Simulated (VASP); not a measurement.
```
Rb
1.0
    4.91243     0.00000     0.00000
   -1.63748     4.63148     0.00000
    0.00000     0.00000    31.10336
Rb
4
Direct
  0.75000   0.25000   0.30656
  0.25000   0.75000   0.43552
  0.75000   0.25000   0.56448
  0.25000   0.75000   0.69343
```

These are PBE GGA, VASP's PBE PAW potentials (set 64) (plane waves; VASP) values and carry that method's errors. Settings: PREC = Normal, EDIFF = 1E-5, 400 eV cut-off, 6×6×1 Γ-centred mesh, first-order Methfessel-Paxton smearing of 0.10 eV, potentials Rb_sv.

**Question.** Predict the energy per atom (σ→0), band gap (on the k-mesh) with the smallest direct gap where there is one.

**Answer.** 
* **band gap (on the k-mesh)**: none (metal, semimetal or under 0.01 eV)
* **energy per atom (σ→0)**: -0.873 eV/atom

Total energies compare only between runs with the same potentials, cut-off and functional.

The cell is a thin slab with vacuum, built from Rb (bcc): (110) face.
